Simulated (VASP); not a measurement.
These are PBE GGA, VASP's PBE PAW potentials (set 64) (plane waves; VASP) values and carry that method's errors.

VASP ran on this input.

File POSCAR:
```
CoAl(110) slab
1.0
  2.8511760628   0.0000000000   0.0000000000
  0.0000000000   4.0321720678   0.0000000000
  0.0000000000   0.0000000000  25.0341502803
Al Co
5 5
Cart
  1.4255880314   0.0000000000   8.4848996570
  1.4255880314   2.0160860339  10.5009999156
  1.4255880314   0.0000000000  12.5170751402
  1.4255880314   2.0160860339  14.5331503647
  1.4255880314   0.0000000000  16.5492506233
  0.0000000000   2.0160860339   8.4848996570
  0.0000000000   0.0000000000  10.5009999156
  0.0000000000   2.0160860339  12.5170751402
  0.0000000000   0.0000000000  14.5331503647
  0.0000000000   2.0160860339  16.5492506233
```

**KPOINTS**
```
Automatic mesh
0
Gamma
 10 7 1
0 0 0
```

**INCAR**
```
SYSTEM = CoAl(110) slab
PREC = Normal; ENCUT = 400; LREAL = F
LASPH = T
EDIFF = 1E-5; NELM = 100; NELMIN = 4
ALGO = Normal; LMAXMIX = 4
ISMEAR = 1; SIGMA = 0.1
GGA = PE
IBRION = 2; NSW = 50; ISIF = 2
EDIFFG = -0.03
LWAVE = T; LCHARG = F
DIPOL = 0.5 0.5 0.5
LDIPOL = T; IDIPOL = 3
```

POTCAR, in this order: Al Co (PBE.64 set). Program: vasp_std.

Output of the run:

File OSZICAR:
```
       N       E                     dE             d eps       ncg     rms          rms(c)
DAV:   1     0.377533235581E+03    0.37753E+03   -0.21107E+04  1728   0.124E+03
DAV:   2    -0.352399840480E+02   -0.41277E+03   -0.40254E+03  1788   0.343E+02
DAV:   3    -0.638957226023E+02   -0.28656E+02   -0.27142E+02  1936   0.122E+02
DAV:   4    -0.652425712608E+02   -0.13468E+01   -0.13204E+01  2268   0.250E+01
DAV:   5    -0.653045893347E+02   -0.62018E-01   -0.61961E-01  2616   0.427E+00    0.263E+01
DAV:   6    -0.814991604448E+02   -0.16195E+02   -0.30102E+02  2308   0.183E+02    0.444E+01
DAV:   7    -0.570987562846E+02    0.24400E+02   -0.89898E+01  2288   0.120E+02    0.858E+00
DAV:   8    -0.595330990065E+02   -0.24343E+01   -0.30164E+01  2576   0.761E+01    0.208E+01
DAV:   9    -0.571304896234E+02    0.24026E+01   -0.18883E+01  2496   0.510E+01    0.634E+00
DAV:  10    -0.569286176666E+02    0.20187E+00   -0.22989E+00  2568   0.192E+01    0.505E+00
DAV:  11    -0.567798690581E+02    0.14875E+00   -0.75890E-01  2648   0.148E+01    0.248E+00
DAV:  12    -0.567715475961E+02    0.83215E-02   -0.19986E-01  2576   0.626E+00    0.234E+00
DAV:  13    -0.567436798241E+02    0.27868E-01   -0.69523E-02  2384   0.394E+00    0.117E+00
DAV:  14    -0.567402177002E+02    0.34621E-02   -0.95685E-03  2216   0.934E-01    0.826E-01
DAV:  15    -0.567377897323E+02    0.24280E-02   -0.63785E-03  2580   0.676E-01    0.417E-01
DAV:  16    -0.567369719602E+02    0.81777E-03   -0.29851E-03  2416   0.505E-01    0.118E-01
DAV:  17    -0.567373706874E+02   -0.39873E-03   -0.77003E-04  2040   0.206E-01    0.445E-02
DAV:  18    -0.567377932937E+02   -0.42261E-03   -0.39363E-04  1944   0.160E-01    0.535E-02
DAV:  19    -0.567379526665E+02   -0.15937E-03   -0.48442E-05  1764   0.603E-02    0.573E-02
DAV:  20    -0.567381139310E+02   -0.16126E-03   -0.48239E-05  1392   0.962E-02    0.128E-02
DAV:  21    -0.567381624291E+02   -0.48498E-04   -0.23904E-05  1332   0.379E-02    0.948E-03
DAV:  22    -0.567381894964E+02   -0.27067E-04   -0.20769E-05  1252   0.366E-02    0.674E-03
DAV:  23    -0.567381935017E+02   -0.40053E-05   -0.18708E-06   948   0.103E-02
   1 F= -.56738194E+02 E0= -.56736912E+02  d E =-.567382E+02
       N       E                     dE             d eps       ncg     rms          rms(c)
DAV:   1    -0.568025003738E+02   -0.64311E-01   -0.10430E+01  1728   0.161E+01    0.517E-01
DAV:   2    -0.568240300049E+02   -0.21530E-01   -0.24327E-01  2552   0.467E+00    0.959E-01
DAV:   3    -0.568159860429E+02    0.80440E-02   -0.57107E-02  2616   0.352E+00    0.610E-01
DAV:   4    -0.568150089631E+02    0.97708E-03   -0.28857E-02  2584   0.288E+00    0.476E-01
DAV:   5    -0.568140088837E+02    0.10001E-02   -0.77315E-03  2592   0.139E+00    0.292E-01
DAV:   6    -0.568146547357E+02   -0.64585E-03   -0.12395E-02  2664   0.183E+00    0.420E-01
DAV:   7    -0.568135089518E+02    0.11458E-02   -0.57611E-03  2772   0.122E+00    0.487E-02
DAV:   8    -0.568135127762E+02   -0.38245E-05   -0.25996E-04  2296   0.183E-01    0.148E-02
DAV:   9    -0.568135137747E+02   -0.99850E-06   -0.14709E-05   976   0.406E-02
   2 F= -.56813514E+02 E0= -.56811048E+02  d E =-.753203E-01
       N       E                     dE             d eps       ncg     rms          rms(c)
DAV:   1    -0.568279996871E+02   -0.14487E-01   -0.11083E+01  1728   0.167E+01    0.515E-01
DAV:   2    -0.568516056841E+02   -0.23606E-01   -0.24694E-01  2584   0.490E+00    0.110E+00
DAV:   3    -0.568442292577E+02    0.73764E-02   -0.72939E-02  2616   0.466E+00    0.765E-01
DAV:   4    -0.568408058276E+02    0.34234E-02   -0.34572E-02  2672   0.304E+00    0.421E-01
DAV:   5    -0.568404469389E+02    0.35889E-03   -0.76296E-03  2544   0.136E+00    0.324E-01
DAV:   6    -0.568407475331E+02   -0.30059E-03   -0.12373E-02  2632   0.189E+00    0.380E-01
DAV:   7    -0.568397907808E+02    0.95675E-03   -0.46316E-03  2740   0.112E+00    0.562E-02
DAV:   8    -0.568397863326E+02    0.44482E-05   -0.29784E-04  2524   0.227E-01    0.145E-02
DAV:   9    -0.568397887343E+02   -0.24017E-05   -0.28632E-05  1292   0.676E-02
   3 F= -.56839789E+02 E0= -.56836734E+02  d E =-.101595E+00
       N       E                     dE             d eps       ncg     rms          rms(c)
DAV:   1    -0.568518492420E+02   -0.12063E-01   -0.51779E-01  1748   0.386E+00    0.239E-01
DAV:   2    -0.568674197050E+02   -0.15570E-01   -0.84439E-02  2592   0.500E+00    0.139E+00
DAV:   3    -0.568523122173E+02    0.15107E-01   -0.45901E-02  2856   0.396E+00    0.195E-01
DAV:   4    -0.568526151818E+02   -0.30296E-03   -0.47374E-03  2652   0.937E-01    0.213E-01
DAV:   5    -0.568524559553E+02    0.15923E-03   -0.25779E-03  2556   0.830E-01    0.134E-01
DAV:   6    -0.568523444425E+02    0.11151E-03   -0.65201E-04  2616   0.344E-01    0.547E-02
DAV:   7    -0.568523479961E+02   -0.35537E-05   -0.77073E-05  1812   0.619E-02
   4 F= -.56852348E+02 E0= -.56849287E+02  d E =-.125593E-01
       N       E                     dE             d eps       ncg     rms          rms(c)
DAV:   1    -0.568582508191E+02   -0.59064E-02   -0.11278E+00  1736   0.570E+00    0.375E-01
DAV:   2    -0.568985312398E+02   -0.40280E-01   -0.21147E-01  2632   0.792E+00    0.222E+00
DAV:   3    -0.568591271094E+02    0.39404E-01   -0.11526E-01  2880   0.633E+00    0.295E-01
DAV:   4    -0.568598806720E+02   -0.75356E-03   -0.11073E-02  2644   0.140E+00    0.320E-01
DAV:   5    -0.568594820001E+02    0.39867E-03   -0.55934E-03  2524   0.122E+00    0.190E-01
DAV:   6    -0.568592614193E+02    0.22058E-03   -0.13644E-03  2612   0.485E-01    0.811E-02
DAV:   7    -0.568592667318E+02   -0.53125E-05   -0.16988E-04  2360   0.105E-01    0.490E-02
DAV:   8    -0.568592612500E+02    0.54818E-05   -0.90299E-05  2184   0.117E-01
   5 F= -.56859261E+02 E0= -.56856467E+02  d E =-.194725E-01
       N       E                     dE             d eps       ncg     rms          rms(c)
DAV:   1    -0.568603118892E+02   -0.10452E-02   -0.85662E-01  1728   0.464E+00    0.130E-01
DAV:   2    -0.568626159469E+02   -0.23041E-02   -0.15107E-02  2624   0.176E+00    0.514E-01
DAV:   3    -0.568607699105E+02    0.18460E-02   -0.75324E-03  2552   0.156E+00    0.990E-02
DAV:   4    -0.568608821778E+02   -0.11227E-03   -0.14957E-03  2612   0.516E-01    0.146E-01
DAV:   5    -0.568608296311E+02    0.52547E-04   -0.14159E-03  2588   0.644E-01    0.110E-01
DAV:   6    -0.568607879185E+02    0.41713E-04   -0.70722E-04  2648   0.406E-01    0.548E-02
DAV:   7    -0.568607873866E+02    0.53195E-06   -0.12709E-04  2416   0.141E-01    0.145E-02
DAV:   8    -0.568607875446E+02   -0.15805E-06   -0.10583E-05   916   0.358E-02
   6 F= -.56860788E+02 E0= -.56858187E+02  d E =-.152629E-02
```

### OUTCAR
```
------------------------ aborting loop because EDIFF is reached ----------------------------------------
  FORCE on cell =-STRESS in cart. coord.  units (eV):
  Direction    XX          YY          ZZ          XY          YZ          ZX
  --------------------------------------------------------------------------------------
  Total       -5.5953608     -3.3497022      0.0332779      0.0000000      0.0000000      0.0000000
  in kB      -31.1489010    -18.6475093      0.1852554      0.0000000      0.0000000      0.0000000
  external PRESSURE =     -16.5370516 kB  Pullay stress =       0.0000000 kB
  volume of cell :      287.80
      direct lattice vectors                 reciprocal lattice vectors
     2.851176063  0.000000000  0.000000000     0.350732462  0.000000000  0.000000000
     0.000000000  4.032172068  0.000000000     0.000000000  0.248005289  0.000000000
     0.000000000  0.000000000 25.034150280     0.000000000  0.000000000  0.039945434
 POSITION                                       TOTAL-FORCE (eV/Angst)
 -----------------------------------------------------------------------------------
      1.42559      4.03217      8.38275         0.000000      0.000000     -0.005870
      1.42559      2.01609     10.50016         0.000000      0.000000     -0.010756
      1.42559      4.03217     12.51708         0.000000      0.000000      0.000000
      1.42559      2.01609     14.53399         0.000000      0.000000      0.010756
      1.42559      4.03217     16.65140         0.000000      0.000000      0.005870
      2.85118      2.01609      8.57323        -0.000000      0.000000     -0.005475
      2.85118      4.03217     10.51890         0.000000      0.000000     -0.024828
      2.85118      2.01609     12.51708         0.000000      0.000000      0.000000
      0.00000      4.03217     14.51525         0.000000     -0.000000      0.024828
      0.00000      2.01609     16.46092         0.000000      0.000000      0.005475
 -----------------------------------------------------------------------------------
    total drift:                                0.000000      0.000000      0.000000
  FREE ENERGIE OF THE ION-ELECTRON SYSTEM (eV)
  ---------------------------------------------------
  free  energy   TOTEN  =       -56.8607875446 eV

  energy  without entropy=      -56.8529864977  energy(sigma->0) =      -56.85818720

 reached required accuracy - stopping structural energy minimisation
```
(Selected blocks of OUTCAR.)

**CONTCAR**
```
CoAl(110) slab
   1.00000000000000
     2.8511760628000000    0.0000000000000000    0.0000000000000000
     0.0000000000000000    4.0321720678000004    0.0000000000000000
     0.0000000000000000    0.0000000000000000   25.0341502803000004
  Al              Co
     5     5
Direct
     0.5000000000000000    1.0000000000000000    0.3348525067449428
     0.5000000000000000    0.5000000000000000    0.4194333383588049
     0.5000000000000000    1.0000000000000000    0.5000000000000000
     0.5000000000000000    0.5000000000000000    0.5805666616411952
     0.5000000000000000    1.0000000000000000    0.6651474932550572
     1.0000000000000000    0.5000000000000000    0.3424614940388838
     1.0000000000000000    1.0000000000000000    0.4201821012858347
     1.0000000000000000    0.5000000000000000    0.5000000000000000
     0.0000000000000000    1.0000000000000000    0.5798178987141652
     0.0000000000000000    0.5000000000000000    0.6575385059611162
```

The cell is a thin slab with vacuum, built from CoAl (CsCl type): (110) face. The run is not spin-polarised, so no magnetic state was tried.
